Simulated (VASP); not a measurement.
All values below come from LDA (Ceperley-Alder, Perdew-Zunger), VASP's LDA PAW potentials (set 64) (plane waves; VASP).

VASP input:

KPOINTS:
```
Automatic mesh
0
Gamma
16 16 9
0 0 0
```

INCAR:
```
CSHIFT = 0.1
ENCUT = 400   ! plane-wave cut-off (eV)
SIGMA = 0.01
LMAXMIX = 6
LCHARG = .FALSE.
ALGO = Normal   ! blocked Davidson
ISMEAR = 0
EDIFF = 1E-7
NELM = 100
SYSTEM = HfS2
NBANDS = 45
LASPH = .TRUE.
LOPTICS = .TRUE.
PREC = Accurate
LWAVE = .FALSE.
LREAL = .FALSE.   ! projection in real space or not
NEDOS = 1001   ! DOS grid
```

### POSCAR
```
HfS2
1
    1.7792252524    -3.0817083322    -0.0000000000
    1.7792252524     3.0817083322    -0.0000000000
    0.0000000000     0.0000000000     5.6857572967
Hf S
1 2
Direct
  1.0000000000   1.0000000000   0.0000000000
  0.3333330000   0.6666670000   0.2534166901
  0.6666670000   0.3333330000   0.7465833099
```

POTCAR, in this order: Hf_pv S (LDA.64 set). Program: vasp_std.

Question: Predict the energy per atom (σ→0).

Answer: 
| Item | Value |
|---|---|
| energy per atom (σ→0) | -8.293 eV/atom |

OSZICAR:
```
...
DAV:  10    -0.248778086755E+02   -0.13011E-03   -0.26827E-03 23689   0.146E-01    0.321E-01
DAV:  11    -0.248778106138E+02   -0.19383E-05   -0.23994E-05 25500   0.173E-02    0.524E-01
DAV:  12    -0.248777723865E+02    0.38227E-04   -0.32319E-05 23264   0.252E-02    0.313E-02
DAV:  13    -0.248777724824E+02   -0.95876E-07   -0.10840E-05 25068   0.942E-03    0.378E-02
DAV:  14    -0.248777715310E+02    0.95135E-06   -0.62807E-07 24205   0.234E-03    0.708E-03
DAV:  15    -0.248777714841E+02    0.46887E-07   -0.21600E-07 24350   0.144E-03
   1 F= -.24877771E+02 E0= -.24877771E+02  d E =-.142278E-19
 imaginary and real dielectric function
```

The compound is HfS2 in the 1T layered structure. It was relaxed first, which changed the volume by -7 %.
